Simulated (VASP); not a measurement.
# YS (I4mm) in VASP: single point with PBEsol

Aim: the single point of YS with PBEsol.

All numbers are computed with VASP 6.6.1; they aren't measurements. Logs are shortened: lines on timing, memory, paths and dates and some standing lists are left out, and cuts for length are marked.

### 1 The cell of the first run

Symmetry: I4mm, No. 107, tetragonal system. Conventional cell: a = 3.860 Å, b = 3.860 Å, c = 5.459 Å, α = 90.00°, β = 90.00°, γ = 90.00°. Within 3.3 Å of Y (site symmetry 4mm) lie 6 S at 2.53 to 2.93 Å. Within 3.3 Å of S (site symmetry 4mm) lie 6 Y at 2.53 to 2.93 Å.

### 2 Single point, PBEsol (atom 2 (S) moved 0.2 Å along z)

Contents of INCAR:

```
PREC = Accurate
ENCUT = 520
EDIFF = 1E-7
ISMEAR = 0
SIGMA = 0.05
LREAL = F
LASPH = T
NELM = 100
ALGO = Normal
ISIF = 2
LWAVE = F
LCHARG = F
GGA = PS
NBANDS = 16
```

Contents of KPOINTS:

```
regular mesh
0
Gamma
  10 10 10
```

Contents of POSCAR:

```
YS
1.0
    0.0000000000      2.7296868199      2.7296868199
    2.7296868199      0.0000000000      2.7296868199
    2.7296868199      2.7296868199      0.0000000000
Y S
1 1
Direct
    0.5000000000      0.5000000000      0.5000000000
    0.0366342392      0.0366342392     -0.0366342392
```

Potentials or basis: VASP PAW PBE potentials, release 64 (Y_sv, S).

Started as:

```
$ cat potpaw_PBE.64/Y_sv/POTCAR potpaw_PBE.64/S/POTCAR > POTCAR
$ mpirun -np 1 vasp_std > vasp.out
```

OUTCAR:

```text
PREC = Accurate
   ENCUT = 520
   EDIFF = 1E-7
   ISMEAR = 0
   LREAL = F
   LASPH = T
   NELM = 100
   ISIF = 2
   GGA = PS

 ion  position               nearest neighbor table
   1  0.500  0.500  0.500-   2 2.53   2 2.74   2 2.74   2 2.74   2 2.74   2 2.93
   2  0.037  0.037  0.963-   1 2.53   1 2.74   1 2.74   1 2.74   1 2.74   1 2.93

  LATTYP: Found a face centered cubic cell.
 ALAT       =     5.4593736398

  Lattice vectors:

 A1 = (   0.0000000000,   2.7296868199,   2.7296868199)
 A2 = (   2.7296868199,   0.0000000000,   2.7296868199)
 A3 = (   2.7296868199,   2.7296868199,   0.0000000000)

Analysis of symmetry for initial positions (statically):
=====================================================================
 Subroutine PRICEL returns:
 Original cell was already a primitive cell.

 Routine SETGRP: Setting up the symmetry group for a
 face centered cubic supercell.

 Subroutine GETGRP returns: Found  8 space group operations
 (whereof  8 operations were pure point group operations)
 out of a pool of 48 trial point group operations.

The static configuration has the point symmetry C_4v.

Analysis of symmetry for dynamics (positions and initial velocities):
=====================================================================
 Subroutine PRICEL returns:
 Original cell was already a primitive cell.

 Routine SETGRP: Setting up the symmetry group for a
 face centered cubic supercell.

 Subroutine GETGRP returns: Found  8 space group operations
 (whereof  8 operations were pure point group operations)
 out of a pool of 48 trial point group operations.

The dynamic configuration has the point symmetry C_4v.

 Subroutine INISYM returns: Found  8 space group operations
 (whereof  8 operations are pure point group operations),
 and found     1 'primitive' translations

----------------------------------------------------------------------------------------

                                     Primitive cell

  volume of cell :      40.6788

  direct lattice vectors                    reciprocal lattice vectors
     0.000000000  2.729686820  2.729686820    -0.183171196  0.183171196  0.183171196
     2.729686820  0.000000000  2.729686820     0.183171196 -0.183171196  0.183171196
     2.729686820  2.729686820  0.000000000     0.183171196  0.183171196 -0.183171196

  length of vectors
     3.860360122  3.860360122  3.860360122     0.317261818  0.317261818  0.317261818

  position of ions in fractional coordinates (direct lattice)
     0.500000000  0.500000000  0.500000000
     0.036634239  0.036634239  0.963365761

  ion indices of the primitive-cell ions
   primitive index   ion index
                 1           1
                 2           2

----------------------------------------------------------------------------------------

 KPOINTS: regular mesh

Automatic generation of k-mesh.
 Grid dimensions read from file:
 generate k-points for:   10   10   10

 Generating k-lattice:

  Cartesian coordinates                     Fractional coordinates (reciprocal lattice)
    -0.018317120  0.018317120  0.018317120     0.100000000  0.000000000  0.000000000
     0.018317120 -0.018317120  0.018317120     0.000000000  0.100000000  0.000000000
     0.018317120  0.018317120 -0.018317120     0.000000000  0.000000000  0.100000000

  Length of vectors
     0.031726182  0.031726182  0.031726182

  Shift w.r.t. Gamma in fractional coordinates (k-lattice)
     0.000000000  0.000000000  0.000000000

 Subroutine IBZKPT returns following result:
 ===========================================

 Found    102 irreducible k-points:

 Following reciprocal coordinates:
            Coordinates               Weight
  0.000000  0.000000  0.000000      1.000000
  0.100000  0.000000  0.000000      8.000000
  0.200000  0.000000  0.000000      8.000000
  0.300000  0.000000  0.000000      8.000000
  0.400000  0.000000  0.000000      8.000000
  0.500000  0.000000  0.000000      4.000000
[... 16 lines left out ...]
 -0.100000  0.100000  0.000000      4.000000
  0.000000 -0.100000  0.100000      8.000000
 [... further k-points ...]
   k-points           NKPTS =    102   k-points in BZ     NKDIM =    102   number of bands    NBANDS=     16
   number of dos      NEDOS =    301   number of ions     NIONS =      2
   total plane-waves  NPLWV =  27000
   dimension x,y,z NGX =    30 NGY =   30 NGZ =   30
   dimension x,y,z NGXF=    60 NGYF=   60 NGZF=   60
   ions per type =               1   1
   NGX,Y,Z   is equivalent  to a cutoff of  12.92, 12.92, 12.92 a.u.
   NGXF,Y,Z  is equivalent  to a cutoff of  25.84, 25.84, 25.84 a.u.
 SYSTEM =  unknown system
   PREC   = accura    normal or accurate (medium, high low for compatibility)
   ISTART =      0    job   : 0-new  1-cont  2-samecut
   ICHARG =      2    charge: 1-file 2-atom 10-const
   ISPIN  =      1    spin polarized calculation?
   LNONCOLLINEAR =      F non collinear calculations
   LSORBIT =      F    spin-orbit coupling
   LASPH  =      T    aspherical Exc in radial PAW
   ENCUT  =  520.0 eV  38.22 Ry    6.18 a.u.   7.18  7.18  7.18*2*pi/ulx,y,z
   NELM   =    100;   NELMIN=  2; NELMDL= -5     # of ELM steps
   EDIFF  = 0.1E-06   stopping-criterion for ELM
   LREAL  =      F    real-space projection
   EDIFFG = 0.1E-05   stopping-criterion for IOM
   NSW    =      0    number of steps for IOM
   IBRION =     -1    ionic relax: 0-MD 1-quasi-New 2-CG
   NFREE  =      0    steps in history (QN), initial steepest desc. (CG)
   ISIF   =      2    stress and relaxation
   ISYM   =      2    0-nonsym 1-usesym 2-fastsym
   POTIM  = 0.5000    time-step for ionic-motion
   TEBEG  =    0.0;   TEEND  =   0.0 temperature during run
   PSTRESS=    0.0 pullay stress
   NELECT =      17.0000    total number of electrons
   NUPDOWN=      -1.0000    fix difference up-down
   EMIN   =  10.00;   EMAX   =-10.00  energy-range for DOS
   EFERMI =   0.00;   METHOD = LEGACY
   ISMEAR =     0;   SIGMA  =   0.05  broadening in eV -4-tet -1-fermi 0-gaus
   EFERMI_NEDOS =   21; number of points for ismear=-14 and -15
   IALGO  =     38    algorithm
   IMIX   =      4    mixing-type and parameters
     AMIX     =   0.40;   BMIX     =  1.00
     AMIX_MAG =   1.60;   BMIX_MAG =  1.00
  volume/ion in A,a.u.               =      20.34       137.26
  Fermi-wavevector in a.u.,A,eV,Ry     =   1.223963  2.312955 20.382692  1.498086
  Thomas-Fermi vector in A             =   2.359055
   LORBIT       =      0    0 simple, 1 ext, 2 COOP (PROOUT), +10 PAW based schemes
   GGA     = PS    functional components
   LHFCALC =     F    Hartree Fock is set to
   AEXX    =    0.0000 exact exchange contribution
   IVDW    =     0    specifies the selected vdW correction
   LEPSILON=     F    determine dielectric tensor
   LRPA    =     F    only Hartree local field effects (RPA)
 non-spin polarized calculation
 Gauss-broadening in eV      SIGMA  =   0.05
  energy-cutoff  :      520.00
  volume of cell :       40.68
 maximum number of plane-waves:      1109
 NGX is ok and might be reduce to    30
   NGX = 15   NGY = 15   NGZ = 15

 number of electron      17.0000001 magnetization

 Free energy of the ion-electron system (eV)
  ---------------------------------------------------
  ext. energy  EPLUGINS =         0.00000000
  ---------------------------------------------------
  free energy    TOTEN  =       -15.31091761 eV

  energy without entropy =      -15.31002995  energy(sigma->0) =      -15.31047378

 E-fermi :   6.8465     XC(G=0): -10.7431

 val. band max:        6.8245515423   @ k =  -0.4000   0.3000   0.0000
 cond. band min:       6.8652337772   @ k =   0.0000   0.0000   0.0000
 fundamental gap:      0.0406822349
 Fermi energy:         6.8464659220

 k-point     1 :       0.0000    0.0000    0.0000
  band No.  band energies     occupation
      1     -36.3158      2.00000
      2     -16.3235      2.00000
      3     -16.2732      2.00000
      4     -16.2732      2.00000
      5      -8.2878      2.00000
      6       3.2688      2.00000
[... 8 lines left out ...]
     15      13.4748      0.00000
     16      19.5669      0.00000

 k-point     2 :       0.1000    0.0000    0.0000
  band No.  band energies     occupation
      1     -36.3127      2.00000
      2     -16.3553      2.00000
      3     -16.2950      2.00000
      4     -16.2768      2.00000
      5      -8.1678      2.00000
      6       2.6697      2.00000
[... 8 lines left out ...]
     15      13.9495      0.00000
     16      18.5608      0.00000

 k-point     3 :       0.2000    0.0000    0.0000
  band No.  band energies     occupation
      1     -36.3044      2.00000
      2     -16.4736      2.00000
      3     -16.3126      2.00000
      4     -16.2861      2.00000
      5      -7.8468      2.00000
      6       1.6620      2.00000
[... 8 lines left out ...]
     15      14.9509      0.00000
     16      17.0448      0.00000

 k-point     4 :       0.3000    0.0000    0.0000
  band No.  band energies     occupation
      1     -36.2943      2.00000
      2     -16.6212      2.00000
      3     -16.3253      2.00000
      4     -16.2975      2.00000
      5      -7.4298      2.00000
      6       0.6647      2.00000
[... 8 lines left out ...]
     15      14.9388      0.00000
     16      15.6533      0.00000
[... 324 lines left out ...]
 k-point    22 :       0.0000   -0.2000    0.1000
  band No.  band energies     occupation
      1     -36.2990      2.00000
      2     -16.5357      2.00000
      3     -16.3268      2.00000
      4     -16.3011      2.00000
      5      -7.6552      2.00000
      6       1.1729      2.00000
[... 8 lines left out ...]
     15      15.2105      0.00000
     16      15.7575      0.00000

 k-point    23 :      -0.1000    0.1000    0.0000
  band No.  band energies     occupation
      1     -36.3079      2.00000
      2     -16.3932      2.00000
      3     -16.3429      2.00000
      4     -16.2754      2.00000
      5      -7.9911      2.00000
      6       1.9979      2.00000
[... 8 lines left out ...]
     15      14.6119      0.00000
     16      17.2221      0.00000

 k-point    24 :       0.0000   -0.1000    0.1000
  band No.  band energies     occupation
      1     -36.3078      2.00000
      2     -16.4196      2.00000
      3     -16.3001      2.00000
      4     -16.2930      2.00000
      5      -7.9872      2.00000
      6       2.0383      2.00000
[... 8 lines left out ...]
     15      14.6321      0.00000
     16      17.1245      0.00000

 [... further k-points ...]

------------------------ aborting loop because EDIFF is reached ----------------------------------------

  FORCE on cell =-STRESS in cart. coord.  units (eV):
  Direction    XX          YY          ZZ          XY          YZ          ZX
  --------------------------------------------------------------------------------------
  -------------------------------------------------------------------------------------
  Total       -0.0933653     -0.0933653      1.6171425      0.0000000     -0.0000000      0.0000000
  in kB       -3.6772874     -3.6772874     63.6928081      0.0000000     -0.0000000      0.0000000
  external PRESSURE =      18.7794111 kB  Pullay stress =       0.0000000 kB

 VOLUME and BASIS-vectors are now :
 -----------------------------------------------------------------------------
  energy-cutoff  :      520.00
  volume of cell :       40.68
      direct lattice vectors                 reciprocal lattice vectors
     0.000000000  2.729686820  2.729686820    -0.183171196  0.183171196  0.183171196
     2.729686820  0.000000000  2.729686820     0.183171196 -0.183171196  0.183171196
     2.729686820  2.729686820  0.000000000     0.183171196  0.183171196 -0.183171196

 POSITION                                       TOTAL-FORCE (eV/Angst)
 -----------------------------------------------------------------------------------
      2.72969      2.72969      2.72969         0.000000      0.000000      1.665961
      2.72969      2.72969      0.20000         0.000000      0.000000     -1.665961
 -----------------------------------------------------------------------------------
    total drift:                               -0.000000     -0.000000     -0.000045

  FREE ENERGIE OF THE ION-ELECTRON SYSTEM (eV)
  ---------------------------------------------------
  free  energy   TOTEN  =       -15.3109176106 eV

  energy  without entropy=      -15.3100299489  energy(sigma->0) =      -15.31047378
```

It took 85 s on 1 thread of Intel Xeon 8259CL, shared host; peak memory 0.24 GiB.

What came out:

| Property | Result |
| --- | --- |
| Free energy | -15.3109 eV |
| Pressure | 1.9 GPa |
| Largest force | 1.666 eV/Å |
| Band gap on the k mesh | zero (an odd number of electrons rules out a gap without spin polarisation) |

Forces on the atoms (eV/Å):
```
Y    0.000  0.000  1.666
S    0.000  0.000 -1.666
```

Stress tensor (GPa, compression positive):
```
-0.37  0.00  0.00
 0.00 -0.37  0.00
 0.00  0.00  6.37
```

Caveat: the cell differs from its parent crystal (atom 2 (S) moved 0.2 Å along z); the stress differs along the axes, from -0 to 6 GPa; the PAW data sets were made with another functional, which shifts forces and pressure a little.

The gap in the log of VASP goes by the Fermi energy; the results here count the filled bands.